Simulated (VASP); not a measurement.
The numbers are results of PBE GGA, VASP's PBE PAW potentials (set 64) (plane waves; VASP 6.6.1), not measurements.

VASP ran on this input.

**KPOINTS**
```
K-points
0
G
13 13 13
```

### INCAR
```
SYSTEM = TiN
PREC = Accurate
ENCUT = 520
EDIFF = 1E-6
NELM = 100
ALGO = Normal
LREAL = .FALSE.
LASPH = .TRUE.
ISMEAR = 1
SIGMA = 0.1
GGA = PE
LMAXMIX = 4
LWAVE = .FALSE.
LCHARG = .FALSE.
ISIF = 2
```

**POSCAR**
```
TiN
1
    0.0000000000     2.1200000000     2.1200000000
    2.1200000000     0.0000000000     2.1200000000
    2.1200000000     2.1200000000     0.0000000000
Ti N
1 1
Direct
  0.0000000000   0.0000000000   0.0000000000
  0.5000000000   0.5000000000   0.5000000000
```

POTCAR, in this order: Ti_sv N (PBE.64 set). Program: vasp_std.

What VASP printed:

File OSZICAR:
```
       N       E                     dE             d eps       ncg     rms          rms(c)
DAV:   1     0.143159958710E+03    0.14316E+03   -0.90849E+03  2016   0.171E+03
DAV:   2    -0.116419864068E+02   -0.15480E+03   -0.14860E+03  2148   0.419E+02
DAV:   3    -0.241643510551E+02   -0.12522E+02   -0.12194E+02  2488   0.116E+02
DAV:   4    -0.247877631129E+02   -0.62341E+00   -0.62137E+00  2752   0.247E+01
DAV:   5    -0.248071601001E+02   -0.19397E-01   -0.19395E-01  2692   0.372E+00    0.185E+01
DAV:   6    -0.199531401050E+02    0.48540E+01   -0.31719E+01  2464   0.714E+01    0.667E+00
DAV:   7    -0.196685338880E+02    0.28461E+00   -0.34015E+00  2388   0.236E+01    0.487E+00
DAV:   8    -0.197246214354E+02   -0.56088E-01   -0.10017E+00  2196   0.145E+01    0.341E+00
DAV:   9    -0.196432303678E+02    0.81391E-01   -0.21353E-01  2176   0.714E+00    0.113E+00
DAV:  10    -0.196388526614E+02    0.43777E-02   -0.70259E-02  2188   0.394E+00    0.502E-01
DAV:  11    -0.196375526824E+02    0.13000E-02   -0.65952E-03  2324   0.111E+00    0.143E-01
DAV:  12    -0.196374520368E+02    0.10065E-03   -0.10905E-03  2692   0.529E-01    0.420E-02
DAV:  13    -0.196374400872E+02    0.11950E-04   -0.16898E-04  2580   0.191E-01    0.143E-02
DAV:  14    -0.196374393719E+02    0.71528E-06   -0.73560E-06  2360   0.369E-02
   1 F= -.19637439E+02 E0= -.19637204E+02  d E =-.707422E-03
```

File OUTCAR:
```
------------------------ aborting loop because EDIFF is reached ----------------------------------------
  FORCE on cell =-STRESS in cart. coord.  units (eV):
  Direction    XX          YY          ZZ          XY          YZ          ZX
  --------------------------------------------------------------------------------------
  Total        0.2019300      0.2019300      0.2019300     -0.0000000     -0.0000000      0.0000000
  in kB       16.9775072     16.9775072     16.9775072     -0.0000000     -0.0000000      0.0000000
  external PRESSURE =      16.9775072 kB  Pullay stress =       0.0000000 kB
  volume of cell :       19.06
      direct lattice vectors                 reciprocal lattice vectors
     0.000000000  2.120000000  2.120000000    -0.235849057  0.235849057  0.235849057
     2.120000000  0.000000000  2.120000000     0.235849057 -0.235849057  0.235849057
     2.120000000  2.120000000  0.000000000     0.235849057  0.235849057 -0.235849057
 POSITION                                       TOTAL-FORCE (eV/Angst)
 -----------------------------------------------------------------------------------
      0.00000      0.00000      0.00000        -0.000000     -0.000000      0.000000
      2.12000      2.12000      2.12000         0.000000      0.000000     -0.000000
 -----------------------------------------------------------------------------------
    total drift:                                0.000000     -0.000000     -0.000000
  FREE ENERGIE OF THE ION-ELECTRON SYSTEM (eV)
  ---------------------------------------------------
  free  energy   TOTEN  =       -19.6374393719 eV

  energy  without entropy=      -19.6367319499  energy(sigma->0) =      -19.63720356
```
(Selected blocks of OUTCAR.)

The compound is TiN in the rock salt structure. The cell was not relaxed at this level. The electron count is odd and the run is not spin-polarised, which forces a metal.
